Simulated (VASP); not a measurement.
## What spin-orbit coupling changes in TaN

What does spin-orbit coupling change in TaN, and what does it cost? All runs use PBE. Left out of this account: 1 further run (fields: a reference on another mesh). The start is a computed cell from the Materials Project.

Method: PBE; plane waves and PAW (Ta_pv, N), in the first sound run; inputs show where later runs differ, in VASP 6.6.1.

## 1. Set-up

Symmetry: Fm-3m, No. 225, cubic system. Conventional cell: a = 4.423 Å, b = 4.423 Å, c = 4.423 Å, α = 90.00°, β = 90.00°, γ = 90.00°. Ta has 6 N at 2.21 Å nearest. N has 6 Ta at 2.21 Å nearest. Farther neighbours and most contacts between anions are not listed.

Structure file:

```cif
data_structure
_symmetry_space_group_name_H-M 'Fm-3m'
_symmetry_Int_Tables_number 225
_cell_length_a 4.4226
_cell_length_b 4.4226
_cell_length_c 4.4226
_cell_angle_alpha 90.000
_cell_angle_beta 90.000
_cell_angle_gamma 90.000
_cell_volume 86.51
loop_
_atom_site_label
_atom_site_type_symbol
_atom_site_symmetry_multiplicity
_atom_site_Wyckoff_symbol
_atom_site_fract_x
_atom_site_fract_y
_atom_site_fract_z
_atom_site_occupancy
Ta1 Ta 4 b 0.50000 0.00000 0.00000 1
N1 N 4 a 0.00000 0.00000 0.00000 1
```

## 2. Band structure (PBE)

Levels along the symmetry lines show where the bands peak and cross; KPOINTS_OPT computes them in the converged potential. PBE, the usual starting point, adds the gradient of the density.

INCAR reads:

```
SYSTEM = TaN
PREC = Accurate
ENCUT = 520
EDIFF = 1E-06
NELM = 100
ISMEAR = -1
SIGMA = 0.05
LREAL = .FALSE.
ALGO = Normal
GGA = PE
NBANDS = 20
LASPH = .TRUE.
LORBIT = 11
LWAVE = .FALSE.
LCHARG = .FALSE.
KPAR = 2
```

POSCAR reads:

```
TaN
1.0
    0.0000000000      2.2113230000      2.2113230000
    2.2113230000      0.0000000000      2.2113230000
    2.2113230000      2.2113230000      0.0000000000
Ta N
1 1
Direct
    0.5000000000      0.5000000000      0.5000000000
    0.0000000000      0.0000000000      0.0000000000
```

KPOINTS reads:

```
Automatic mesh
0
Gamma
13 13 13
0 0 0
```

KPOINTS_OPT reads:

```
Line mode
16
Line-mode
Reciprocal
  0.00000000   0.00000000   0.00000000 GAMMA
  0.50000000   0.00000000   0.50000000 X

  0.50000000   0.00000000   0.50000000 X
  0.50000000   0.25000000   0.75000000 W

  0.50000000   0.25000000   0.75000000 W
  0.37500000   0.37500000   0.75000000 K

  0.37500000   0.37500000   0.75000000 K
  0.00000000   0.00000000   0.00000000 GAMMA

  0.00000000   0.00000000   0.00000000 GAMMA
  0.50000000   0.50000000   0.50000000 L

  0.50000000   0.50000000   0.50000000 L
  0.62500000   0.25000000   0.62500000 U

  0.62500000   0.25000000   0.62500000 U
  0.50000000   0.25000000   0.75000000 W

  0.50000000   0.25000000   0.75000000 W
  0.50000000   0.50000000   0.50000000 L

  0.50000000   0.50000000   0.50000000 L
  0.37500000   0.37500000   0.75000000 K

  0.62500000   0.25000000   0.62500000 U
  0.50000000   0.00000000   0.50000000 X
```

Potentials, in the order of the species: Ta_pv and N (PBE family, release 64).

Run with:

```
mpirun -np 2 vasp_std
```

The program printed:

```text
[banner, memory and clock lines left out]
running    2 mpi-ranks, on    1 nodes
 distrk:  each k-point on    1 cores,    2 groups
 distr:  one band on    1 cores,    1 groups

 POSCAR found type information on POSCAR TaN
 POSCAR found :  2 types and       2 ions
 LDA part: xc-table for (Slater+PW92), standard interpolation
 POSCAR, INCAR and KPOINTS ok, starting setup
 FFT: planning ... GRIDC
 FFT: planning ... GRID_SOFT
 FFT: planning ... GRID
 WAVECAR not read
 entering main loop
       N       E                     dE             d eps       ncg     rms          rms(c)
DAV:   1     0.995752775081E+02    0.99575E+02   -0.80634E+03  3368   0.849E+02
DAV:   2    -0.216353349295E+02   -0.12121E+03   -0.11408E+03  3792   0.260E+02
DAV:   3    -0.248476155484E+02   -0.32123E+01   -0.31733E+01  3992   0.381E+01
DAV:   4    -0.248569372271E+02   -0.93217E-02   -0.93194E-02  3660   0.219E+00
DAV:   5    -0.248569564260E+02   -0.19199E-04   -0.19198E-04  3856   0.993E-02    0.233E+01
DAV:   6    -0.219397285411E+02    0.29172E+01   -0.31369E+00  3884   0.197E+01    0.954E+00
DAV:   7    -0.218722620506E+02    0.67466E-01   -0.46945E-01  3544   0.505E+00    0.677E+00
DAV:   8    -0.218425988034E+02    0.29663E-01   -0.10299E-01  3672   0.255E+00    0.179E+00
DAV:   9    -0.218362048789E+02    0.63939E-02   -0.10512E-02  3692   0.815E-01    0.286E-01
DAV:  10    -0.218361686280E+02    0.36251E-04   -0.55059E-04  3700   0.238E-01    0.122E-01
DAV:  11    -0.218361334506E+02    0.35177E-04   -0.27328E-05  3700   0.487E-02    0.143E-02
DAV:  12    -0.218361336957E+02   -0.24511E-06   -0.38982E-06  3772   0.152E-02
   1 F= -.21836134E+02 E0= -.21833820E+02  d E =-.462785E-02
 Start KPOINTS_OPT (optional k-point list driver)
k-point batch [1-84\160]
       N       E                     dE             ncg
DAV:   1    -0.168217542154E+04   -0.44491E+05     3376
DAV:   2    -0.117208285050E+05   -0.10039E+05     3904
DAV:   3    -0.119825950913E+05   -0.26177E+03     3948
DAV:   4    -0.119833707758E+05   -0.77568E+00     3712
DAV:   5    -0.119833725289E+05   -0.17531E-02     3800
DAV:   6    -0.119833725384E+05   -0.95063E-05     3684
DAV:   7    -0.119833725385E+05   -0.11517E-06     3112
k-point batch [85-160\160]
       N       E                     dE             ncg
DAV:   1     0.354915954286E+04   -0.55944E+05     3048
DAV:   2    -0.586863180251E+04   -0.94178E+04     3520
DAV:   3    -0.612093707085E+04   -0.25231E+03     3548
DAV:   4    -0.612168496917E+04   -0.74790E+00     3248
DAV:   5    -0.612168665766E+04   -0.16885E-02     3420
DAV:   6    -0.612168666684E+04   -0.91793E-05     3236
DAV:   7    -0.612168666691E+04   -0.72680E-07     2740
```

Wall time 9 s (2 MPI ranks of Intel Xeon 6975P-C (Granite Rapids), shared host); peak memory 0.34 GiB; 17 s of CPU time.

The logs omit lines about the potential files and the build; timing stands in the text.

OUTCAR, selected parts (step 2):

```text
ion  position               nearest neighbor table
   1  0.500  0.500  0.500-   2 2.21   2 2.21   2 2.21   2 2.21   2 2.21   2 2.21
   2  0.000  0.000  0.000-   1 2.21   1 2.21   1 2.21   1 2.21   1 2.21   1 2.21

  LATTYP: Found a face centered cubic cell.
 ALAT       =     4.4226460000

 Subroutine GETGRP returns: Found 48 space group operations
 (whereof 48 operations were pure point group operations)

The static configuration has the point symmetry O_h .

 Found     84 irreducible k-points:

   k-points           NKPTS =     84   k-points in BZ     NKDIM =     84   number of bands    NBANDS=     20

   dimension x,y,z NGX =    24 NGY =   24 NGZ =   24
   dimension x,y,z NGXF=    48 NGYF=   48 NGZF=   48

   ENCUT  =  520.0 eV  38.22 Ry    6.18 a.u.   5.81  5.81  5.81*2*pi/ulx,y,z

   NELECT =      16.0000    total number of electrons

 k-points in reciprocal lattice and weights: Automatic mesh
   0.00000000  0.00000000  0.00000000       0.000
   0.07692308  0.00000000  0.00000000       0.004
   0.15384615  0.00000000  0.00000000       0.004
   0.23076923  0.00000000  0.00000000       0.004
   0.30769231  0.00000000  0.00000000       0.004
   0.38461538  0.00000000  0.00000000       0.004
   0.46153846  0.00000000  0.00000000       0.004
   0.07692308  0.07692308  0.00000000       0.003
   0.15384615  0.07692308  0.00000000       0.011
[...]
-0.30769231  0.46153846  0.15384615       0.011
  -0.30769231  0.46153846  0.23076923       0.011

 average (electrostatic) potential at core
       1 -35.0623       2 -61.4153

 E-fermi :   9.3999

 k-point     1 :       0.0000    0.0000    0.0000
  band No.  band energies     occupation
    ...
      8       7.2953      2.00000
      9       7.2953      2.00000
     10       7.2953      2.00000
     11       9.4151      0.84879
     12       9.4151      0.84878
     13      10.7296      0.00000
     14      18.7541      0.00000
     15      21.6791      0.00000
     16      33.2540      0.00000
     17      33.2540      0.00000
    ...

 k-point     2 :       0.0769    0.0000    0.0000
  band No.  band energies     occupation
    ...
      6       5.1025      2.00000
      7       5.1025      2.00000
      8       7.5177      2.00000
      9       7.5177      2.00000
     10       7.5900      2.00000
     11       9.9764      0.00002
     12       9.9764      0.00002
     13      11.1663      0.00000
     14      19.1862      0.00000
     15      21.6788      0.00000
    ...

 k-point     3 :       0.1538    0.0000    0.0000
  band No.  band energies     occupation
    ...
      6       4.2131      2.00000
      7       4.2131      2.00000
      8       7.9829      2.00000
      9       8.0277      2.00000
     10       8.0277      2.00000
     11      11.2560      0.00000
     12      11.2560      0.00000
     13      12.1958      0.00000
     14      20.3199      0.00000
     15      21.6783      0.00000
    ...

  Total       -0.0738197     -0.0738197     -0.0738197      0.0000000      0.0000000      0.0000000
  in kB       -5.4688534     -5.4688534     -5.4688534      0.0000000      0.0000000      0.0000000
  external PRESSURE =      -5.4688534 kB  Pullay stress =       0.0000000 kB

  energy-cutoff  :      520.00
  volume of cell :       21.63
      direct lattice vectors                 reciprocal lattice vectors
     0.000000000  2.211323000  2.211323000    -0.226108985  0.226108985  0.226108985
     2.211323000  0.000000000  2.211323000     0.226108985 -0.226108985  0.226108985
     2.211323000  2.211323000  0.000000000     0.226108985  0.226108985 -0.226108985

 POSITION                                       TOTAL-FORCE (eV/Angst)
 -----------------------------------------------------------------------------------
      2.21132      2.21132      2.21132        -0.000000      0.000000     -0.000000
      0.00000      0.00000      0.00000         0.000000     -0.000000      0.000000
 -----------------------------------------------------------------------------------
    total drift:                                0.000000     -0.000000     -0.000000

  FREE ENERGIE OF THE ION-ELECTRON SYSTEM (eV)
  ---------------------------------------------------
  free  energy   TOTEN  =       -21.8361336957 eV

  energy  without entropy=      -21.8315058485  energy(sigma->0) =      -21.83381977

 total charge
# of ion       s       p       d       tot
------------------------------------------
    1        0.269   6.212   2.427   8.908
    2        1.228   2.528   0.000   3.756
--------------------------------------------------
tot          1.497   8.739   2.427  12.664

[... 3 further parts left out ...]
```

Spin-orbit coupling is off here; with elements this heavy it splits and shifts levels by tenths of an eV or more.

This step gave:

* SCF cycles: 12
* electrons: 16
* bands: 20
* irreducible k-points: 84
* symmetry operations: 48
* free energy (TOTEN): -21.84 eV
* energy at zero smearing: -21.83 eV
* Fermi energy: 9.400 eV
* pressure: -0.5469 GPa
* metallic: yes

The electronic bands at the labelled points (eV, zero at the Fermi level; # counts the bands kept):

```tsv
point	#1	#2	#3	#4	#5	#6	#7	#8
Γ	-3.82	-3.82	-3.82	-2.10	-2.10	-2.10	0.02	0.02
0.47 of the way	-7.93	-4.87	-4.87	-3.89	0.82	1.27	1.27	2.06
X	-6.65	-5.40	-4.64	-4.64	2.02	3.40	3.40	4.31
0.47 of the way	-6.73	-6.26	-6.05	-3.05	2.43	3.01	3.41	4.67
W	-7.40	-6.76	-6.76	-0.23	-0.23	3.42	3.87	4.36
0.47 of the way	-7.51	-6.80	-6.49	-1.47	1.07	3.23	4.04	4.59
K	-7.65	-6.80	-6.14	-2.23	2.36	2.45	4.37	4.86
0.47 of the way	-8.53	-6.95	-6.22	-0.46	-0.11	1.59	2.09	5.82
Γ	-3.82	-3.82	-3.82	-2.10	-2.10	-2.10	0.02	0.02
0.53 of the way	-7.91	-6.40	-6.40	-0.67	-0.24	-0.24	4.12	4.12
L	-10.28	-7.50	-7.50	1.80	1.80	1.89	3.72	7.31
0.53 of the way	-9.24	-7.10	-7.01	-0.20	1.69	1.87	5.01	6.51
U	-7.65	-6.80	-6.14	-2.23	2.36	2.45	4.37	4.86
0.47 of the way	-7.54	-6.80	-6.43	-1.63	1.25	3.16	4.10	4.63
W	-7.40	-6.76	-6.76	-0.23	-0.23	3.42	3.87	4.36
0.47 of the way	-8.95	-7.02	-6.91	0.08	0.49	2.58	4.87	5.99
L	-10.28	-7.50	-7.50	1.80	1.80	1.89	3.72	7.31
0.53 of the way	-9.24	-7.10	-7.01	-0.20	1.69	1.87	5.01	6.51
K	-7.65	-6.80	-6.14	-2.23	2.36	2.45	4.37	4.86
jump to U	-7.65	-6.80	-6.14	-2.23	2.36	2.45	4.37	4.86
0.53 of the way	-6.70	-6.21	-5.11	-3.88	2.80	3.13	3.18	4.52
X	-6.65	-5.40	-4.64	-4.64	2.02	3.40	3.40	4.31
```

Of the projections kept (Ta, N), the largest for each band there; the rest of the weight can lie on other orbitals:

```tsv
point	#1	#2	#3	#4	#5	#6	#7	#8
Γ	N 0.96	N 0.96	N 0.96	Ta 1.00	Ta 1.00	Ta 1.00	Ta 1.00	Ta 1.00
X	N 0.69	Ta 1.00	N 0.87	N 0.87	Ta 1.00	Ta 1.00	Ta 1.00	Ta 0.75
W	N 0.60	N 0.55	N 0.55	Ta 0.69	Ta 0.69	Ta 1.00	Ta 0.84	Ta 0.97
K	N 0.51	N 0.61	N 0.65	Ta 0.74	Ta 0.77	Ta 1.00	Ta 0.85	Ta 0.83
Γ	N 0.96	N 0.96	N 0.96	Ta 1.00	Ta 1.00	Ta 1.00	Ta 1.00	Ta 1.00
L	Ta 0.56	N 0.53	N 0.53	Ta 0.94	Ta 0.94	Ta 0.69	Ta 0.73	Ta 0.67
```

The electronic bands as a text plot (rows in eV, shown from -8.0 to 1.3 only):

```
    1.1 | ** **        *   *  **  *     *  *          ** *
    0.7 |   *              ** *        **            **   *
    0.4 |***         *      *   ** *             *   *
    0.0 |*            *      * * **    *    *      **      *
   -0.4 |  *          *   *  *        *           *
   -0.8 |            *        *      **      *   *
   -1.2 | *                   ***    *                      *
   -1.6 |              * *     **   *         * *
   -2.0 |*          *   *       ****                         *
   -2.4 |                                      *
   -2.8 | **                                                  *
   -3.1 |
   -3.5 |   *      *
   -3.9 |*                       **                            *
   -4.3 |**  *    *                *
   -4.7 |  ** ****              *                               *
   -5.1 |    * *  *             *   *                          *
   -5.5 | *     **            ***   *                           *
   -5.9 |         **           *     *                        *
   -6.3 |  *       *    *    **       *       ***            * *
   -6.6 |        ************  *     *       * ******       *****
   -7.0 |       *          ***         *    ***     **     ** *
   -7.4 |   *        ***      *         ****    ***   *****
   -7.8 |      *        *             *        *   *         *
         Γ       X    W  K        Γ      L     U  W     L   K|U X
```

There is no gap at this level.

(Part 1 of 3 ends here.)

[Lines on the potential files, build, host, timing and source positions are cut from VASP's logs without a mark.]

[Logs are printed without paths, hosts, clocks, repeated set-up lines and the standing remarks that a program may print on its own settings, such as how far it seeks lower states.]

[Hosts, paths, dates, database ids (printed as entryN), source tags and the programs' standing remarks are cut or masked in the printed files.]

[A measured line is paired with the nearest computed mode of its activity, which favours agreement.]

[In band tables of VASP the shares of atoms and orbitals are scaled to a sum of 1 inside the atoms' spheres.]
